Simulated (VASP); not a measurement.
# YZn3 (Pm-3m) in VASP: single point with PBE

Aim: the single point of YZn3 with PBE.

Everything below comes from runs of VASP 6.6.1. Logs are shortened: lines on timing, memory, paths and dates and some standing lists are left out, and cuts for length are marked.

## (1) The cell of the first run

Symmetry: Pm-3m, No. 221, cubic system. Conventional cell: a = 3.907 Å, b = 3.907 Å, c = 3.907 Å, α = 90.00°, β = 90.00°, γ = 90.00°. Within 3.6 Å of Zn (site symmetry 4/mmm) lie 8 Zn at 2.76 Å and 4 Y at 2.76 Å. Y (site symmetry m-3m) has 12 Zn at 2.76 Å within 3.6 Å.

## (2) Single point, PBE

POSCAR

```
YZn3
1.0
    3.9071110000      0.0000000000      0.0000000000
    0.0000000000      3.9071110000      0.0000000000
    0.0000000000      0.0000000000      3.9071110000
Zn Y
3 1
Direct
    0.0000000000      0.5000000000      0.5000000000
    0.5000000000      0.0000000000      0.5000000000
    0.5000000000      0.5000000000      0.0000000000
    0.0000000000      0.0000000000      0.0000000000
```

INCAR.step1

```
SYSTEM = YZn3
PREC = Accurate
ENCUT = 400
EDIFF = 1E-6
ISMEAR = -1
SIGMA = 0.1
LREAL = .False.
LASPH = .True.
NELM = 120
ALGO = Normal
ISIF = 2
LWAVE = .False.
LCHARG = .True.
LMAXMIX = 4
GGA = PE
NBANDS = 32
GGA_COMPAT = .False.
NEDOS = 2001
LORBIT = 11
```

KPOINTS.step1

```
regular mesh
0
Gamma
  9 9 9
  0 0 0
```

INCAR.step2

```
SYSTEM = YZn3
PREC = Accurate
ENCUT = 400
EDIFF = 1E-6
ISMEAR = -5
SIGMA = 0.1
LREAL = .False.
LASPH = .True.
NELM = 120
ALGO = Normal
ISIF = 2
LWAVE = .False.
LCHARG = .False.
LMAXMIX = 4
GGA = PE
LORBIT = 11
NBANDS = 32
NEDOS = 1001
ICHARG = 11
GGA_COMPAT = .False.
```

KPOINTS.step2

```
regular mesh
0
Gamma
  14 14 14
  0 0 0
```

Potentials or basis: VASP PAW PBE potentials, release 64 (Zn, Y_sv).

Command:

```sh
> cat potpaw_PBE.64/Zn/POTCAR potpaw_PBE.64/Y_sv/POTCAR > POTCAR
> cp INCAR.step1 INCAR
> cp KPOINTS.step1 KPOINTS
> mpirun -np 1 vasp_std > vasp.out
> cp INCAR.step2 INCAR
> cp KPOINTS.step2 KPOINTS
> mpirun -np 1 vasp_std > vasp.out
```

OUTCAR:

```text
SYSTEM = YZn3
   PREC = Accurate
   ENCUT = 400
   EDIFF = 1E-6
   ISMEAR = -5
   LREAL = .False.
   LASPH = .True.
   NELM = 120
   ISIF = 2
   GGA = PE
   LORBIT = 11
   ICHARG = 11

 ion  position               nearest neighbor table
   1  0.000  0.500  0.500-   2 2.76   3 2.76   4 2.76   3 2.76   4 2.76   2 2.76   4 2.76   4 2.76
                             2 2.76   3 2.76   3 2.76   2 2.76
   2  0.500  0.000  0.500-   1 2.76   3 2.76   4 2.76   3 2.76   4 2.76   1 2.76   3 2.76   3 2.76
                             1 2.76   4 2.76   4 2.76   1 2.76
   3  0.500  0.500  0.000-   1 2.76   2 2.76   4 2.76   1 2.76   2 2.76   2 2.76   4 2.76   2 2.76
                             1 2.76   4 2.76   1 2.76   4 2.76
   4  0.000  0.000  0.000-   1 2.76   2 2.76   3 2.76   1 2.76   2 2.76   1 2.76   3 2.76   1 2.76
                             2 2.76   3 2.76   2 2.76   3 2.76

  LATTYP: Found a simple cubic cell.
 ALAT       =     3.9071110000

  Lattice vectors:

 A1 = (   3.9071110000,   0.0000000000,   0.0000000000)
 A2 = (   0.0000000000,   3.9071110000,   0.0000000000)
 A3 = (   0.0000000000,   0.0000000000,   3.9071110000)

Analysis of symmetry for initial positions (statically):
=====================================================================
 Subroutine PRICEL returns:
 Original cell was already a primitive cell.

 Routine SETGRP: Setting up the symmetry group for a
 simple cubic supercell.

 Subroutine GETGRP returns: Found 48 space group operations
 (whereof 48 operations were pure point group operations)
 out of a pool of 48 trial point group operations.

The static configuration has the point symmetry O_h .

Analysis of symmetry for dynamics (positions and initial velocities):
=====================================================================
 Subroutine PRICEL returns:
 Original cell was already a primitive cell.

 Routine SETGRP: Setting up the symmetry group for a
 simple cubic supercell.

 Subroutine GETGRP returns: Found 48 space group operations
 (whereof 48 operations were pure point group operations)
 out of a pool of 48 trial point group operations.

The dynamic configuration has the point symmetry O_h .

 Subroutine INISYM returns: Found 48 space group operations
 (whereof 48 operations are pure point group operations),
 and found     1 'primitive' translations

----------------------------------------------------------------------------------------

                                     Primitive cell

  volume of cell :      59.6441

  direct lattice vectors                    reciprocal lattice vectors
     3.907111000  0.000000000  0.000000000     0.255943586  0.000000000  0.000000000
     0.000000000  3.907111000  0.000000000     0.000000000  0.255943586  0.000000000
     0.000000000  0.000000000  3.907111000     0.000000000  0.000000000  0.255943586

  length of vectors
     3.907111000  3.907111000  3.907111000     0.255943586  0.255943586  0.255943586

  position of ions in fractional coordinates (direct lattice)
     0.000000000  0.500000000  0.500000000
     0.500000000  0.000000000  0.500000000
     0.500000000  0.500000000  0.000000000
     0.000000000  0.000000000  0.000000000

  ion indices of the primitive-cell ions
   primitive index   ion index
                 1           1
                 2           2
                 3           3
                 4           4

----------------------------------------------------------------------------------------

 KPOINTS: regular mesh

Automatic generation of k-mesh.
 Grid dimensions read from file:
 generate k-points for:   14   14   14

 Generating k-lattice:

  Cartesian coordinates                     Fractional coordinates (reciprocal lattice)
     0.018281685  0.000000000  0.000000000     0.071428571  0.000000000  0.000000000
     0.000000000  0.018281685  0.000000000     0.000000000  0.071428571  0.000000000
     0.000000000  0.000000000  0.018281685     0.000000000  0.000000000  0.071428571

  Length of vectors
     0.018281685  0.018281685  0.018281685

  Shift w.r.t. Gamma in fractional coordinates (k-lattice)
     0.000000000  0.000000000  0.000000000

 TETIRR: Found   1360 inequivalent tetrahedra from    16464

 Subroutine IBZKPT returns following result:
 ===========================================

 Found    120 irreducible k-points:

 Following reciprocal coordinates:
            Coordinates               Weight
  0.000000  0.000000  0.000000      1.000000
  0.071429  0.000000  0.000000      6.000000
  0.142857  0.000000  0.000000      6.000000
  0.214286  0.000000  0.000000      6.000000
  0.285714  0.000000  0.000000      6.000000
  0.357143  0.000000  0.000000      6.000000
[... 16 lines left out ...]
  0.285714  0.214286  0.000000     24.000000
  0.357143  0.214286  0.000000     24.000000
 [... further k-points ...]
   k-points           NKPTS =    120   k-points in BZ     NKDIM =    120   number of bands    NBANDS=     32
   number of dos      NEDOS =   1001   number of ions     NIONS =      4
   total plane-waves  NPLWV =  21952
   dimension x,y,z NGX =    28 NGY =   28 NGZ =   28
   dimension x,y,z NGXF=    56 NGYF=   56 NGZF=   56
   ions per type =               3   1
   NGX,Y,Z   is equivalent  to a cutoff of  11.91, 11.91, 11.91 a.u.
   NGXF,Y,Z  is equivalent  to a cutoff of  23.83, 23.83, 23.83 a.u.
 SYSTEM =  YZn3
   PREC   = accura    normal or accurate (medium, high low for compatibility)
   ISTART =      0    job   : 0-new  1-cont  2-samecut
   ICHARG =     11    charge: 1-file 2-atom 10-const
   ISPIN  =      1    spin polarized calculation?
   LNONCOLLINEAR =      F non collinear calculations
   LSORBIT =      F    spin-orbit coupling
   LASPH  =      T    aspherical Exc in radial PAW
   ENCUT  =  400.0 eV  29.40 Ry    5.42 a.u.   6.37  6.37  6.37*2*pi/ulx,y,z
   NELM   =    120;   NELMIN=  2; NELMDL=  0     # of ELM steps
   EDIFF  = 0.1E-05   stopping-criterion for ELM
   LREAL  =      F    real-space projection
   EDIFFG = 0.1E-04   stopping-criterion for IOM
   NSW    =      0    number of steps for IOM
   IBRION =     -1    ionic relax: 0-MD 1-quasi-New 2-CG
   NFREE  =      0    steps in history (QN), initial steepest desc. (CG)
   ISIF   =      2    stress and relaxation
   ISYM   =      2    0-nonsym 1-usesym 2-fastsym
   POTIM  = 0.5000    time-step for ionic-motion
   TEBEG  =    0.0;   TEEND  =   0.0 temperature during run
   PSTRESS=    0.0 pullay stress
   NELECT =      47.0000    total number of electrons
   NUPDOWN=      -1.0000    fix difference up-down
   EMIN   =  10.00;   EMAX   =-10.00  energy-range for DOS
   EFERMI =   0.00;   METHOD = LEGACY
   ISMEAR =    -5;   SIGMA  =   0.10  broadening in eV -4-tet -1-fermi 0-gaus
   EFERMI_NEDOS =   21; number of points for ismear=-14 and -15
   IALGO  =     38    algorithm
   IMIX   =      4    mixing-type and parameters
     AMIX     =   0.40;   BMIX     =  1.00
     AMIX_MAG =   1.60;   BMIX_MAG =  1.00
  volume/ion in A,a.u.               =      14.91       100.62
  Fermi-wavevector in a.u.,A,eV,Ry     =   1.512116  2.857484 31.109640  2.286494
  Thomas-Fermi vector in A             =   2.622083
   LORBIT       =     11    0 simple, 1 ext, 2 COOP (PROOUT), +10 PAW based schemes
   GGA     = PE    functional components
   LHFCALC =     F    Hartree Fock is set to
   AEXX    =    0.0000 exact exchange contribution
   IVDW    =     0    specifies the selected vdW correction
   LEPSILON=     F    determine dielectric tensor
   LRPA    =     F    only Hartree local field effects (RPA)
 non-spin polarized calculation
 Fermi weights with tetrahedron method with Bloechl corrections
  energy-cutoff  :      400.00
  volume of cell :       59.64
 maximum number of plane-waves:      1108
 NGX is ok and might be reduce to    28

 number of electron      46.9999948 magnetization

 Free energy of the ion-electron system (eV)
  ---------------------------------------------------
  ext. energy  EPLUGINS =         0.00000000
  ---------------------------------------------------
  free energy    TOTEN  =        -9.32402626 eV

  energy without entropy =       -9.32402626  energy(sigma->0) =       -9.32402626

 E-fermi :   4.1636     XC(G=0): -12.0507

 val. band max:        4.1987401958   @ k =   0.2857   0.2143   0.0000
 cond. band min:       4.1160543548   @ k =   0.4286   0.2857   0.2857
 fundamental gap:     -0.0826858410
 Fermi energy:         4.1635813452

 k-point     1 :       0.0000    0.0000    0.0000
  band No.  band energies     occupation
      1     -37.0915      2.00000
      2     -17.2669      2.00000
      3     -17.2669      2.00000
      4     -17.2669      2.00000
      5      -5.1640      2.00000
      6      -3.7680      2.00000
[... 24 lines left out ...]
     31      11.7354      0.00000
     32      11.7354      0.00000

 k-point     2 :       0.0714    0.0000    0.0000
  band No.  band energies     occupation
      1     -37.0909      2.00000
      2     -17.2797      2.00000
      3     -17.2666      2.00000
      4     -17.2666      2.00000
      5      -5.1017      2.00000
      6      -3.7526      2.00000
[... 24 lines left out ...]
     31      11.9406      0.00000
     32      11.9406      0.00000
[... 733 lines left out ...]
     31      12.2735      0.00000
     32      12.9571      0.00000

 k-point    24 :       0.3571    0.2143    0.0000
  band No.  band energies     occupation
      1     -37.0782      2.00000
      2     -17.4555      2.00000
      3     -17.3470      2.00000
      4     -17.2602      2.00000
      5      -3.6830      2.00000
      6      -3.4922      2.00000
[... 24 lines left out ...]
     31      12.3529      0.00000
     32      13.0640      0.00000

 [... further k-points ...]
[... 5 lines left out ...]
  --------------------------------------------------------------------------------------
  -------------------------------------------------------------------------------------
  Total       11.0663304     11.0663304     11.0663304      0.0000000     -0.0000000      0.0000000
  in kB      297.2671827    297.2671827    297.2671827      0.0000000     -0.0000000      0.0000000
  external PRESSURE =     297.2671827 kB  Pullay stress =       0.0000000 kB

 VOLUME and BASIS-vectors are now :
 -----------------------------------------------------------------------------
  energy-cutoff  :      400.00
  volume of cell :       59.64
      direct lattice vectors                 reciprocal lattice vectors
     3.907111000  0.000000000  0.000000000     0.255943586  0.000000000  0.000000000
     0.000000000  3.907111000  0.000000000     0.000000000  0.255943586  0.000000000
     0.000000000  0.000000000  3.907111000     0.000000000  0.000000000  0.255943586

 POSITION                                       TOTAL-FORCE (eV/Angst)
 -----------------------------------------------------------------------------------
      0.00000      1.95356      1.95356         0.000000      0.000000      0.000000
      1.95356      0.00000      1.95356         0.000000      0.000000      0.000000
      1.95356      1.95356      0.00000         0.000000      0.000000      0.000000
      0.00000      0.00000      0.00000         0.000000      0.000000      0.000000
 -----------------------------------------------------------------------------------
    total drift:                                0.000000      0.000000      0.000000

  FREE ENERGIE OF THE ION-ELECTRON SYSTEM (eV)
  ---------------------------------------------------
  free  energy   TOTEN  =        -9.3240262612 eV

  energy  without entropy=       -9.3240262612  energy(sigma->0) =       -9.32402626

 total charge

# of ion       s       p       d       f       tot
--------------------------------------------------
    1        0.714   0.513   9.713   0.000  10.940
    2        0.714   0.513   9.713   0.000  10.940
    3        0.714   0.513   9.713   0.000  10.940
    4        2.238   6.621   1.418   0.045  10.323
--------------------------------------------------
tot          4.380   8.161  30.557   0.045  43.144
```

It took 2 min on 1 thread of Intel Xeon 8481C, shared host; peak memory 0.26 GiB.

Results:

* Valence electrons inside the program's atomic spheres: Zn 10.94; Y 10.32
